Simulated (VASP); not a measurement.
# Ba20O in VASP: single point with PBE

Aim: the single point of Ba20O with PBE.

Everything below comes from runs of VASP 6.6.1. Logs are shortened: lines on timing, memory, paths and dates and some standing lists are left out, and cuts for length are marked.

## 1. The cell of the first run

The cell holds a slab with vacuum, 21 atoms: a = 10.040 Å, b = 8.695 Å, c = 25.199 Å, α = 90.00°, β = 90.00°, γ = 54.74°.

## 2. Single point, PBE

Input file INCAR:

```
  PREC = Accurate
  ENCUT = 520
  EDIFF = 1E-6
  ISMEAR = -1
  SIGMA = 0.05
  LREAL = Auto
  LASPH = T
  NELM = 100
  ALGO = Normal
  ISIF = 2
  LWAVE = F
  LCHARG = F
  GGA = PE
  NBANDS = 119
```

Input file KPOINTS:

```
regular mesh
0
Gamma
  2 2 1
```

Input file POSCAR:

```
Ba20O
1.0
   10.0400000000      0.0000000000      0.0000000000
    5.0200000000      7.0993520000      0.0000000000
    0.0000000000      0.0000000000     25.1987040000
Ba O
20 1
Direct
    0.0000000000      0.0000000000      0.0396846000
    0.5000000000      0.0000000000      0.0396846000
    0.0000000000      0.5000000000      0.0396846000
    0.5000000000      0.5000000000      0.0396846000
   -0.2483727607      0.4954744894      0.1775431418
    0.2532723505      0.4952566818      0.1774876407
   -0.2469588390      0.9945099904      0.1763520892
    0.2518871047      0.9961909805      0.1771712506
    0.0002665503     -0.0084344842      0.3165963337
    0.5091216370     -0.0090091676      0.3162405271
    0.0069072599      0.4872922392      0.3175723084
    0.5024127318      0.4953208305      0.3193750043
   -0.2307850579      0.4760978935      0.4586911665
    0.2539822615      0.4787316379      0.4589611424
   -0.2429913738      0.9850471854      0.4594793833
    0.2649599342      0.9731771087      0.4546652471
    0.0289924226      0.0251182138      0.6021904365
    0.4458942240      0.0271154845      0.6027909172
   -0.0333908929      0.5648371562      0.5976970236
    0.4816185530      0.5397757854      0.6059118158
    0.3152739396      0.8719250603      0.6127866268
```

Potentials or basis: VASP PAW PBE potentials, release 64 (Ba_sv, O).

Started as:

```sh
cat potpaw_PBE.64/Ba_sv/POTCAR potpaw_PBE.64/O/POTCAR > POTCAR
mpirun -np 1 vasp_std > vasp.out
```

OUTCAR:

```text
PREC = Accurate
   ENCUT = 520
   EDIFF = 1E-6
   ISMEAR = -1
   LREAL = Auto
   LASPH = T
   NELM = 100
   ISIF = 2
   GGA = PE

 ion  position               nearest neighbor table
   1  0.000  0.000  0.040-   7 4.26   8 4.28   3 4.35   3 4.35   4 4.35   4 4.35
   2  0.500  0.000  0.040-   7 4.26   8 4.28   4 4.35   3 4.35   4 4.35   3 4.35
   3  0.000  0.500  0.040-   5 4.29   6 4.29   1 4.35   1 4.35   2 4.35   2 4.35
   4  0.500  0.500  0.040-   6 4.28   5 4.28   2 4.35   1 4.35   2 4.35   1 4.35
   5  0.752  0.495  0.178-   4 4.28   3 4.29  11 4.34   8 4.35   7 4.35   7 4.35   8 4.35  12 4.36
[... 23 lines left out ...]
  17  0.029  0.025  0.602-  21 2.38  20 4.04  18 4.20  16 4.29  19 4.36  19 4.40  15 4.65  20 4.67

  18  0.446  0.027  0.603-  21 2.38  20 4.04  17 4.20  16 4.29  19 4.36  19 4.39  15 4.65  20 4.67

  19  0.967  0.565  0.598-  13 4.31  14 4.31  17 4.36  18 4.36  18 4.39  17 4.40  15 4.59
  20  0.482  0.540  0.606-  21 2.36  17 4.04  18 4.04  13 4.53  14 4.54  17 4.67  18 4.67
  21  0.315  0.872  0.613-  20 2.36  18 2.38  17 2.38

  LATTYP: Found a base centered orthorhombic cell.
 ALAT       =    10.0400000000
 B/A-ratio  =     1.4142135458
 C/A-ratio  =     2.5098310757

  Lattice vectors:

 A1 = (   5.0200000000,  -7.0993520000,   0.0000000000)
 A2 = (   5.0200000000,   7.0993520000,   0.0000000000)
 A3 = (   0.0000000000,   0.0000000000,  25.1987040000)

Analysis of symmetry for initial positions (statically):
=====================================================================
 Subroutine PRICEL returns:
 Original cell was already a primitive cell.

 Routine SETGRP: Setting up the symmetry group for a
 base centered orthorhombic supercell.

 Subroutine GETGRP returns: Found  1 space group operations
 (whereof  1 operations were pure point group operations)
 out of a pool of  8 trial point group operations.

The static configuration has the point symmetry C_1 .

Analysis of symmetry for dynamics (positions and initial velocities):
=====================================================================
 Subroutine PRICEL returns:
 Original cell was already a primitive cell.

 Routine SETGRP: Setting up the symmetry group for a
 base centered orthorhombic supercell.

 Subroutine GETGRP returns: Found  1 space group operations
 (whereof  1 operations were pure point group operations)
 out of a pool of  8 trial point group operations.

The dynamic configuration has the point symmetry C_1 .

 Subroutine INISYM returns: Found  1 space group operations
 (whereof  1 operations are pure point group operations),
[... 118 lines left out ...]
   NFREE  =      0    steps in history (QN), initial steepest desc. (CG)
   ISIF   =      2    stress and relaxation
   ISYM   =      2    0-nonsym 1-usesym 2-fastsym
   POTIM  = 0.5000    time-step for ionic-motion
   TEBEG  =    0.0;   TEEND  =   0.0 temperature during run
   PSTRESS=    0.0 pullay stress
   NELECT =     206.0000    total number of electrons
   NUPDOWN=      -1.0000    fix difference up-down
   EMIN   =  10.00;   EMAX   =-10.00  energy-range for DOS
   EFERMI =   0.00;   METHOD = LEGACY
   ISMEAR =    -1;   SIGMA  =   0.05  broadening in eV -4-tet -1-fermi 0-gaus
   EFERMI_NEDOS =   21; number of points for ismear=-14 and -15
   IALGO  =     38    algorithm
   IMIX   =      4    mixing-type and parameters
     AMIX     =   0.40;   BMIX     =  1.00
     AMIX_MAG =   1.60;   BMIX_MAG =  1.00
  volume/ion in A,a.u.               =      85.53       577.18
  Fermi-wavevector in a.u.,A,eV,Ry     =   0.795403  1.503093  8.607935  0.632665
  Thomas-Fermi vector in A             =   1.901724
   LORBIT       =      0    0 simple, 1 ext, 2 COOP (PROOUT), +10 PAW based schemes
   GGA     = PE    functional components
   LHFCALC =     F    Hartree Fock is set to
   AEXX    =    0.0000 exact exchange contribution
   IVDW    =     0    specifies the selected vdW correction
   LEPSILON=     F    determine dielectric tensor
   LRPA    =     F    only Hartree local field effects (RPA)
 non-spin polarized calculation
  energy-cutoff  :      520.00
  volume of cell :     1796.10
 maximum number of plane-waves:     48456
 NGX is ok and might be reduce to    80
   NGX = 37   NGY = 33   NGZ = 93

 number of electron     205.9999997 magnetization

 Free energy of the ion-electron system (eV)
  ---------------------------------------------------
  ext. energy  EPLUGINS =         0.00000000
  ---------------------------------------------------
  free energy    TOTEN  =       -45.09463591 eV

  energy without entropy =      -44.89856411  energy(sigma->0) =      -44.99660001

 E-fermi :   0.5849     XC(G=0):  -5.7603

 val. band max:        0.5677346798   @ k =   0.5000   0.5000   0.0000
 cond. band min:       0.6366219107   @ k =   0.0000   0.5000   0.0000
 fundamental gap:      0.0688872309
 Fermi energy:         0.5848780923

 k-point     1 :       0.0000    0.0000    0.0000
  band No.  band energies     occupation
      1     -28.7543      2.00000
      2     -28.7352      2.00000
      3     -28.7300      2.00000
      4     -28.7274      2.00000
      5     -28.7168      2.00000
      6     -28.3241      2.00000
[... 461 lines left out ...]
    114       1.0850      0.00009
    115       1.1187      0.00005
 [bands above 115 left out]

------------------------ aborting loop because EDIFF is reached ----------------------------------------

  FORCE on cell =-STRESS in cart. coord.  units (eV):
  Direction    XX          YY          ZZ          XY          YZ          ZX
  --------------------------------------------------------------------------------------
  -------------------------------------------------------------------------------------
  Total        2.2456092      5.1148141      0.6257407      0.0313352      0.1144495     -0.0373036
  in kB        2.0031531      4.5625728      0.5581801      0.0279520      0.1020925     -0.0332760
  external PRESSURE =       2.3746353 kB  Pullay stress =       0.0000000 kB

 VOLUME and BASIS-vectors are now :
 -----------------------------------------------------------------------------
  energy-cutoff  :      520.00
  volume of cell :     1796.10
      direct lattice vectors                 reciprocal lattice vectors
    10.040000000  0.000000000  0.000000000     0.099601594 -0.070428963  0.000000000
     5.020000000  7.099352000  0.000000000     0.000000000  0.140857926  0.000000000
     0.000000000  0.000000000 25.198704000     0.000000000  0.000000000  0.039684581

 POSITION                                       TOTAL-FORCE (eV/Angst)
 -----------------------------------------------------------------------------------
      0.00000      0.00000      1.00000         0.005978     -0.002347     -0.021625
      5.02000      0.00000      1.00000        -0.004971     -0.002317     -0.019879
      2.51000      3.54968      1.00000         0.000140     -0.002674     -0.007507
      7.53000      3.54968      1.00000         0.000792     -0.000934     -0.015519
     10.03362      3.51755      4.47386        -0.002128     -0.000036      0.001638
      5.02904      3.51600      4.47246         0.002614     -0.000429      0.001276
[... 13 lines left out ...]
      7.54512      3.83206     15.26819        -0.005090     -0.396677     -0.028169
      7.54241      6.19010     15.44143        -0.035738      0.057911      0.100207
 -----------------------------------------------------------------------------------
    total drift:                                0.001664      0.002296      0.005827

  FREE ENERGIE OF THE ION-ELECTRON SYSTEM (eV)
  ---------------------------------------------------
  free  energy   TOTEN  =       -45.0946359067 eV

  energy  without entropy=      -44.8985641121  energy(sigma->0) =      -44.99660001
```

OSZICAR:

```text
N       E                     dE             d eps       ncg     rms          rms(c)
DAV:   1     0.204806460523E+04    0.20481E+04   -0.78144E+04   984   0.135E+03
DAV:   2     0.207026870062E+03   -0.18410E+04   -0.18180E+04  1347   0.293E+02
DAV:   3    -0.398432860631E+02   -0.24687E+03   -0.24356E+03  1320   0.113E+02
DAV:   4    -0.532829447801E+02   -0.13440E+02   -0.13124E+02  1352   0.220E+01
[... 14 lines left out ...]
DAV:  19    -0.450945014799E+02   -0.29884E-03   -0.27278E-04  1216   0.218E-02    0.950E-03
DAV:  20    -0.450946195928E+02   -0.11811E-03   -0.11452E-04  1000   0.206E-02    0.457E-03
DAV:  21    -0.450946323223E+02   -0.12729E-04   -0.30126E-05   856   0.105E-02    0.292E-03
DAV:  22    -0.450946352553E+02   -0.29330E-05   -0.79995E-06   840   0.484E-03    0.121E-03
DAV:  23    -0.450946359067E+02   -0.65139E-06   -0.22131E-06   752   0.269E-03
   1 F= -.45094636E+02 E0= -.44996600E+02  d E =-.196072E+00
```

stdout:

```text
POSCAR found type information on POSCAR BaO
 POSCAR found :  2 types and      21 ions
 scaLAPACK will be used
 LDA part: xc-table for (Slater+PW92), standard interpolation
 POSCAR, INCAR and KPOINTS ok, starting setup
 FFT: planning ... GRIDC
 FFT: planning ... GRID_SOFT
 FFT: planning ... GRID
 WAVECAR not read
 entering main loop
```

Wall time 58 min (1 thread of Oxide Virtual Turin-like, shared host); peak memory 2 GiB.

What came out:

| Property | Result |
| --- | --- |
| Free energy | -45.0946 eV |
| Largest force | 0.398 eV/Å |
| Band gap on the k mesh | zero (bands 103 and 104 overlap by 0.42 eV) |

Forces on the atoms (eV/Å):
```
Ba   0.006 -0.002 -0.022
Ba  -0.005 -0.002 -0.020
Ba   0.000 -0.003 -0.008
Ba   0.001 -0.001 -0.016
Ba  -0.002  0.000  0.002
Ba   0.003  0.000  0.001
Ba   0.000 -0.003 -0.001
Ba   0.000  0.002  0.001
Ba   0.001 -0.001  0.004
Ba  -0.002  0.001  0.005
Ba  -0.001  0.001 -0.003
Ba  -0.001 -0.006  0.003
Ba   0.007  0.013  0.004
Ba  -0.004  0.008  0.007
Ba  -0.002 -0.002  0.010
Ba   0.000 -0.007  0.011
Ba  -0.288  0.164 -0.026
Ba   0.318  0.190 -0.031
Ba   0.009 -0.012  0.005
Ba  -0.005 -0.397 -0.028
O   -0.036  0.058  0.100
```

Caveat: the k points lie up to 0.38 Å⁻¹ apart; there is no dipole correction, which matters where the two faces differ; spin-orbit coupling is left out, which moves the levels of the heavy elements.

The gap in the log of VASP goes by the Fermi energy; the results here count the filled bands.